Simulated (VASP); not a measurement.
Level of theory: PBE GGA, VASP's PBE PAW potentials (set 64) (plane waves; VASP 6.6.1).

Input for VASP

### POSCAR
```
GaAs
1.0
  0.0000000000   2.8516067080   2.8516067080
  2.8516067080   0.0000000000   2.8516067080
  2.8516067080   2.8516067080   0.0000000000
Ga As
1 1
direct
  0.0000000000   0.0000000000   0.0000000000
  0.2500000000   0.2500000000   0.2500000000
```

KPOINTS:
```
Regular mesh
0
G
  7 7 7
```

INCAR:
```
GGA  =  PE   # PBE
SYSTEM  =  GaAs
EDIFF  =  1E-8
ISMEAR  =  0
LCHARG  =  .False.
SIGMA  =  0.05   # width (eV)
EDIFFG  =  -0.001   # ionic stop
NSW  =  30   # most ionic steps
ENCUT  =  400   # plane-wave cut-off (eV)
IBRION  =  1
ISIF  =  2
PREC  =  Accurate
ALGO  =  Normal   # blocked Davidson
NELM  =  100   # most electronic steps
LMAXMIX  =  4
LWAVE  =  .False.
LASPH  =  .True.   # aspherical one-centre terms
LREAL  =  .False.
```

POTCAR, in this order: Ga_d As (PBE.64 set). Program: vasp_std.

Output of the run:

OSZICAR:
```
       N       E                     dE             d eps       ncg     rms          rms(c)
DAV:   1     0.737189557494E+02    0.73719E+02   -0.82027E+03   520   0.160E+03
DAV:   2    -0.263540185413E+01   -0.76354E+02   -0.73572E+02   565   0.297E+02
DAV:   3    -0.832378296195E+01   -0.56884E+01   -0.56632E+01   645   0.712E+01
DAV:   4    -0.841346951508E+01   -0.89687E-01   -0.89644E-01   604   0.100E+01
DAV:   5    -0.841497224071E+01   -0.15027E-02   -0.15027E-02   638   0.113E+00    0.284E+00
DAV:   6    -0.827516888438E+01    0.13980E+00   -0.25986E-01   791   0.942E+00    0.171E+00
DAV:   7    -0.825736149394E+01    0.17807E-01   -0.70611E-02   680   0.209E+00    0.563E-01
DAV:   8    -0.825816599018E+01   -0.80450E-03   -0.10301E-02   595   0.140E+00    0.962E-02
DAV:   9    -0.825856627704E+01   -0.40029E-03   -0.10791E-03   626   0.463E-01    0.545E-02
DAV:  10    -0.825863307859E+01   -0.66802E-04   -0.80116E-05   678   0.988E-02    0.296E-02
DAV:  11    -0.825868736044E+01   -0.54282E-04   -0.85086E-05   540   0.775E-02    0.378E-03
DAV:  12    -0.825868772918E+01   -0.36874E-06   -0.14204E-06   648   0.182E-02    0.152E-03
DAV:  13    -0.825868816673E+01   -0.43755E-06   -0.58265E-07   565   0.636E-03    0.616E-04
DAV:  14    -0.825868814627E+01    0.20455E-07   -0.15896E-08   503   0.168E-03    0.481E-04
DAV:  15    -0.825868817823E+01   -0.31953E-07   -0.50439E-09   375   0.668E-04    0.458E-05
DAV:  16    -0.825868818325E+01   -0.50227E-08   -0.96373E-10   310   0.461E-04
   1 F= -.82586882E+01 E0= -.82586882E+01  d E =-.825869E+01
```

File OUTCAR:
```
------------------------ aborting loop because EDIFF is reached ----------------------------------------
  FORCE on cell =-STRESS in cart. coord.  units (eV):
  Direction    XX          YY          ZZ          XY          YZ          ZX
  --------------------------------------------------------------------------------------
  Total        0.3967021      0.3967021      0.3967021      0.0000000     -0.0000000     -0.0000000
  in kB       13.7049106     13.7049106     13.7049106      0.0000000     -0.0000000     -0.0000000
  external PRESSURE =      13.7049106 kB  Pullay stress =       0.0000000 kB
  volume of cell :       46.38
      direct lattice vectors                 reciprocal lattice vectors
     0.000000000  2.851606708  2.851606708    -0.175339747  0.175339747  0.175339747
     2.851606708  0.000000000  2.851606708     0.175339747 -0.175339747  0.175339747
     2.851606708  2.851606708  0.000000000     0.175339747  0.175339747 -0.175339747
  FREE ENERGIE OF THE ION-ELECTRON SYSTEM (eV)
  ---------------------------------------------------
  free  energy   TOTEN  =        -8.2586881832 eV

  energy  without entropy=       -8.2586881751  energy(sigma->0) =       -8.25868818

 reached required accuracy - stopping structural energy minimisation
```
(Selected blocks of OUTCAR.)

The compound is GaAs in the zinc blende structure. This cell is one point of a volume scan, at 0.98 of the reference volume. The start is the result of an earlier pass.
